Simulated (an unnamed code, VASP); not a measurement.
# SnSe2 in two plane-wave programs, part 2 of 2

One calculation is typed for both programs; each brings its own data sets. How far apart do they land? The cell is taken from a series of runs on this material, whose earlier steps may have relaxed, scaled, displaced or heated it; both programs get it as it stands.

VASP 6.6.1 and the unnamed code.

So far: Set-up; VASP: G0W0 gap, PBE.

### 3. The unnamed code: G0W0 gap, PBE

Level of this step: the unnamed code beside VASP: G0W0 on Kohn-Sham DFT, plane waves, PBE (unnamed code).

The unnamed code runs on its PAW soft_1 files.

The same cell, functional and mesh now go to the unnamed code, which takes its cutoff from its data sets.

The input, input.yaml:

```yaml
crystal:
  lattice:
    - [3.8236047219, 0.0, 0.0]
    - [-1.9118023609, 3.3113388232, 0.0]
    - [0.0, 0.0, 43.5]
  atoms:
    - { symbol: Sn, position: [0.0, 0.0, 0.4203222531] }
    - { symbol: Se, position: [0.3333333333, 0.6666666667, 0.4571002177] }
    - { symbol: Se, position: [0.6666666667, 0.3333333333, 0.3835456328] }
    - { symbol: Sn, position: [0.0, 0.0, 0.5796777469] }
    - { symbol: Se, position: [0.6666666667, 0.3333333333, 0.6164543672] }
    - { symbol: Se, position: [0.3333333333, 0.6666666667, 0.5428997823] }
  periodic: [true, true, false]
kpoints:
  mp_grid: { grid: [6, 6, 1] }
hamiltonian:
  xc: pbe
  pseudopotentials: { kind: paw, paw: { folder: soft_1 } }
scf:
  occupations: { method: fixed }
gw:
  n_empty_bands: 328
  ecut_chi: 41
  qp_bands: [v2, c2]
  qp_kpoints: band_edges
  screening: { model: contour_deformation }
```

On the command line:

```bash
dft run input.yaml --threads 4 --pin off --max-ram 17510MiB --backend cpu --events-out ev --progress --plain --runs-dir out
```

Numbers of over 12 decimals in the logs are rounded to 6 here.

What it wrote:

```text
Engine: dft, x86_64-unknown-linux-gnu
Pseudopotentials: kind: paw
Pseudopotential: Sn, paw, valence charge 14, recommended cutoff 420 eV (normal), soft_1/Sn.paw
Pseudopotential: Se, paw, valence charge 16, recommended cutoff 420 eV (normal), soft_1/Se.paw
Functional definition: PBE
  parameter kappa = 0.804
  parameter beta = 0.066725
  exchange = pbe_x(kappa = kappa, mu = beta*pi^2/3)
  correlation = pbe_c(beta = beta)
Crystal: 6 atoms, lattice volume = 550.764 Å³
Basis set: ecut = 420 eV, 10753 PW (Γ)
Bands: 56, of which v1, the nominal top of the filled ones, is band 46 counted from 1 (45 counted from 0)
Symmetry: 12 space group operations
Space group: P-6m2 (ITA 187), of the structure as read, at distance tolerance 8.2e-5 Å
k-points: 7 of 36 (time reversal used)
Non-local potential: Sn, projectors of the file, l = 0: 2, l = 1: 2, l = 2: 2, l = 3: 1
Non-local potential: Se, projectors of the file, l = 0: 2, l = 1: 2, l = 2: 3, l = 3: 1
PAW form: soft (Blöchl's): semilocal exchange-correlation on the pseudo side does not see the compensation charge
PAW one-centre angular grid: Sn, 590 points (default); XC on 64 Gauss nodes
PAW one-centre angular grid: Se, 590 points (default); XC on 64 Gauss nodes
Initial density: superposition of atomic densities (neutral atoms: chi_scale 0, normalization atom)
Initial wavefunctions: pseudopotential atomic-orbital guess
Functional: x = pbe(κ = 0.804, μ = 0.219515), c = pbe(β = 0.066725)
iter 1 solved again at ethr=2.27e-3 eV; its pass at ethr=3.10e-3 eV (dr2=2.08e0 eV) is discarded
SCF iter   1: F=—  HF=-33927.458931 eV  |F-HF|=—  |Δ(HF+E_count)|=         —  Δρ=1.59e-2  dr2=2.08e0  ethr=2.27e-3  ⟨swp⟩=1.9  Hψ=1870  notcnv=0  defer=56
preconditioner: auto → Resta (q_TF=auto, 2.025 Å⁻¹)  ε∞=1.5  [insulator: Δε(μ)=0.952 eV  Ē_g=15.803 eV  n_scr=82 (ndim 8)  ℏωp=11.4 eV  f_vac=0.687  ε∞_Penn≈1.5  vacuum switching on, ρ_ref=1.8e-2 e/Å³]
SCF iter   2: F=—  HF=-33926.935106 eV  |F-HF|=—  |Δ(HF+E_count)|=   5.24e-1  Δρ=6.97e-3  dr2=2.90e-1  ethr=2.26e-3  ⟨swp⟩=3.7  Hψ=666  notcnv=0  defer=56
SCF iter   3: F=—  HF=-33926.901605 eV  |F-HF|=—  |Δ(HF+E_count)|=   3.35e-2  Δρ=3.59e-3  dr2=6.67e-2  ethr=3.15e-4  ⟨swp⟩=3.3  Hψ=622  notcnv=0  defer=56
SCF iter   4: F=—  HF=-33926.900068 eV  |F-HF|=—  |Δ(HF+E_count)|=   1.54e-3  Δρ=1.04e-3  dr2=2.46e-2  ethr=7.25e-5  ⟨swp⟩=3.3  Hψ=537  notcnv=0  defer=56
SCF iter   5: F=—  HF=-33926.904607 eV  |F-HF|=—  |Δ(HF+E_count)|=   4.54e-3  Δρ=9.98e-4  dr2=6.31e-2  ethr=2.67e-5  ⟨swp⟩=3.7  Hψ=561  notcnv=0  defer=56  recentre
SCF iter   6: F=—  HF=-33926.898617 eV  |F-HF|=—  |Δ(HF+E_count)|=   5.99e-3  Δρ=3.76e-4  dr2=2.61e-3  ethr=2.67e-5  ⟨swp⟩=3.1  Hψ=471  notcnv=0  defer=56
SCF iter   7: F=—  HF=-33926.898522 eV  |F-HF|=—  |Δ(HF+E_count)|=   9.52e-5  Δρ=7.26e-5  dr2=7.89e-5  ethr=2.84e-6  ⟨swp⟩=2.4  Hψ=509  notcnv=0  defer=56
SCF iter   8: F=—  HF=-33926.898542 eV  |F-HF|=—  |Δ(HF+E_count)|=   1.95e-5  Δρ=2.66e-5  dr2=2.88e-6  ethr=8.58e-8  ⟨swp⟩=3.3  Hψ=818  notcnv=0  defer=56
SCF iter   9: F=—  HF=-33926.898547 eV  |F-HF|=—  |Δ(HF+E_count)|=   5.25e-6  Δρ=2.79e-5  dr2=4.40e-6  ethr=3.13e-9  ⟨swp⟩=3.1  Hψ=823  notcnv=0  defer=56
SCF iter  10: F=—  HF=-33926.898543 eV  |F-HF|=—  |Δ(HF+E_count)|=   4.39e-6  Δρ=4.07e-6  dr2=9.01e-8  ethr=1.09e-10  ⟨swp⟩=21.9  Hψ=3002  notcnv=0
SCF iter  11: F=-33926.898542 eV  HF=-33926.898542 eV  |F-HF|=9.31e-10  |Δ(HF+E_count)|=   6.31e-8  Δρ=6.62e-7  dr2=2.19e-9  ethr=9.79e-11  ⟨swp⟩=3.1  Hψ=931  notcnv=0
SCF 1 converged in 11 iterations: F = -33926.898542 eV  dr2 = 2.19e-9
  greatest PAW one-centre occupation: 1.000 electrons in one spin orbital (limit 2), on the Se atom at site 4 (counted from 0), in its partial waves of l = 2
NSCF: frozen V_eff on 7 k-points
G₀W₀ screening: q 1/7
[... further progress lines ...]
SCF converged after 11 iterations
Free energy (F): -33926.898542 eV
Harris-Foulkes:  -33926.898542 eV  (|F-HF|=9.31e-10)
Internal energy: -33926.898542 eV  (E = F + TS)
E sigma→0 (E₀):  -33926.898542 eV
Fermi energy:    -5.953541 eV
--- Per-component energies (eV) ---
  E_band       = -2998.149449
  E_kinetic    = 778.887665
  E_local      = -411581.187428  (includes V_loc(G=0)·N_el)
  E_nonlocal   = -1127.318515
  E_hartree    = 205428.778515
  E_xc         = -590.334332
  E_vxc        = -519.863240  (∫ρ·V_xc dr)
  E_paw        = -17263.549089  (= ΣΔE_a)
  E_vpaw       = -1406.225926  (= ΣTr[D̂ρ^β])
  E_aug_tail   = -0.000936  (compensation charges beyond the density's cutoff)
  E_ewald      = 190427.825577
  E_smearing   = -0.000000  (= −TS)
  E_closure    = 0.000000  (closes the sum)
  Σ components = -33926.898542   (vs F -33926.898542, Δ=0.00e0)
--- Band table (eV; the first three rows and the last of 7) ---
  k-point 0: bands = [... 42 lower, -6.0593, -6.0593, -6.0165, -6.0165, -4.5640, -4.0444, -2.8746, -2.8003, ... 6 higher]
  k-point 1: bands = [... 42 lower, -7.0690, -6.6221, -6.0063, -5.9535, -3.8201, -3.6043, -2.1966, -1.9178, ... 6 higher]
  k-point 2: bands = [... 42 lower, -6.9901, -6.4657, -6.2241, -6.1623, -4.7687, -4.5899, -1.9459, -1.5925, ... 6 higher]
  k-point 6: bands = [... 42 lower, -7.1624, -6.9101, -6.8034, -6.5576, -4.3083, -4.0707, -1.0409, -1.0196, ... 6 higher]
  ° read free of the cell's end (the report's vacuum.weakly_bound_levels)
--- G₀W₀: contour deformation, 7 samples at zero and on the imaginary axis and 2 off it, 36 q-points, 328 empty bands' worth ---
  eigenvalues of the whole cell's RPA ε∞ on this k-mesh (on a slab, of 1 + 4πα/V) = 1.2413, 4.1986, 4.1986; static W/v taken at q = 0 is 0.398690
  gw.qp_kpoints: band_edges: 6 of 7 stored k-points solved, in 1 pass; an edge of the gap read off the rows below is read off those points alone
    valence top: of the k-points left out ik 6 came nearest to being solved in a further pass, in band 46 (counted from 1, as in the quasiparticle table): it holds the edge there only if its correction is more favourable than any solved in that band by at least 0.601 eV; those differ by 0.081 eV
    conduction bottom: of the k-points left out ik 6 came nearest to being solved in a further pass, in band 47 (counted from 1, as in the quasiparticle table): it holds the edge there only if its correction is more favourable than any solved in that band by at least 1.009 eV; those differ by 0.187 eV
    ik  band        ε_KS         Σx   Σc(E_QP)       V_xc       Z   E_QP_lin       E_QP  E_QP is
     0    45     -6.0165   -17.5245     1.8685   -15.5444  0.7246    -6.1284    -6.1280  root
     0    46     -6.0165   -17.5245     1.8685   -15.5444  0.7246    -6.1284    -6.1280  root
     0    47     -4.5640   -11.2621    -2.4947   -14.4319  0.7631    -3.8780    -3.8889  root
     0    48     -4.0444   -11.6512    -2.6971   -15.1192  0.7541    -3.2522    -3.2735  root
     1    45     -6.0063   -17.4497     1.9026   -15.4234  0.7245    -6.1305    -6.1300  root
     1    46     -5.9535   -17.5123     1.8881   -15.5091  0.7259    -6.0691    -6.0687  root
     1    47     -3.8201   -11.9005    -2.7521   -15.4458  0.7389    -3.0052    -3.0268  root
     1    48     -3.6043   -11.8143    -2.9066   -15.5369  0.7345    -2.7638    -2.7883  root
     2    45     -6.2241   -17.3411     1.9966   -15.1847  0.7191    -6.3849    -6.3840  root
     2    46     -6.1623   -17.4190     1.9787   -15.2908  0.7209    -6.3125    -6.3118  root
     2    47     -4.7687   -10.6331    -2.6392   -13.9437  0.7502    -4.0844    -4.0973  root
     2    48     -4.5899   -10.7965    -2.7207   -14.2217  0.7474    -3.8695    -3.8854  root
     3    45     -6.3496   -17.3084     2.0501   -15.0841  0.7146    -6.5252    -6.5238  root
     3    46     -6.2846   -17.3916     2.0307   -15.1969  0.7170    -6.4497    -6.4486  root
     3    47     -5.3169   -10.5863    -2.4222   -13.6211  0.7519    -4.6944    -4.7043  root
     3    48     -5.0816   -10.8998    -2.4897   -14.0475  0.7494    -4.4121    -4.4235  root
     4    45     -6.6519   -16.8493     2.2259   -14.3811  0.7109    -6.8969    -6.8942  root
     4    46     -6.2517   -17.2240     2.1267   -14.9068  0.7211    -6.4433    -6.4421  root
     4    47     -3.8736   -11.8097    -2.8244   -15.4335  0.7329    -3.0479    -3.0743  root
     4    48     -3.7077   -11.9281    -2.8980   -15.6455  0.7281    -2.8604    -2.8883  root
     5    45     -6.7111   -16.9165     2.2748   -14.3945  0.7044    -6.9611    -6.9582  root
     5    46     -6.3308   -17.2014     2.1175   -14.8913  0.7184    -6.5248    -6.5234  root
     5    47     -4.4354   -11.2094    -2.6251   -14.5517  0.7421    -3.7016    -3.7182  root
     5    48     -4.2114   -11.5736    -2.7095   -15.0493  0.7367    -3.4234    -3.4451  root
```

Run time: 2.9 min. Hardware: 4 threads of AMD EPYC 9R14 (Zen 4), shared host; peak memory 4.8 GiB.

The column dr2 measures how far the density is from self-consistency, as an energy; F and HF (Harris–Foulkes) agree once it is small.

### 4. Differences

Known differences besides the potentials themselves: fixed occupations in the unnamed code, narrow Gaussian smearing in VASP; the unnamed code cuts the interaction across the vacuum, VASP repeats the sheet without a dipole correction; the data sets hold 92 valence electrons in the unnamed code (on its PAW soft_1 files) and 52 in VASP; the cutoff is 420 eV in the unnamed code and 300 eV in VASP; VASP leaves aspherical gradient terms in its spheres out (LASPH is not set), the unnamed code keeps them; the unnamed code integrates over frequency by contour deformation, VASP on a grid of NOMEGA points; the unnamed code's G0W0 levels solve the quasiparticle equation, VASP's are linearised. Total energies have different zeros and are not compared.

Both answers:

```tsv
quantity	unnamed code	VASP	difference
G0W0 gap on the mesh (eV)	1.36	1.52	-0.15
Kohn-Sham gap under it (eV)	0.64	0.63	+0.01
```

Where the cell holds vacuum, a pressure given here is an average over it and none of the material.

### 5. Summary of results

```json
{
  "difference in G0W0 gap on the mesh (G0W0 gap, PBE)": "-0.15 eV"
}
```

The difference in G0W0 gap on the mesh is -0.15 eV (G0W0 gap, PBE). The data sets hold unlike numbers of valence electrons (92 in the unnamed code and 52 in VASP), so part of the differences may come from the potentials. What causes the difference of the G0W0 gap, PBE pair stays open here. How closely two codes agree says nothing of how well the functional describes the real material.

[Lines on the potential files, build, host, timing and source positions are cut from VASP's logs without a mark.]

[Logs are printed without paths, hosts, clocks, repeated set-up lines and the standing remarks that a program may print on its own settings, such as how far it seeks lower states.]

[Hosts, paths, dates, database ids (printed as entryN), source tags and the programs' standing remarks are cut or masked in the printed files.]

[VASP runs that did not converge can be left out without a line of their own.]
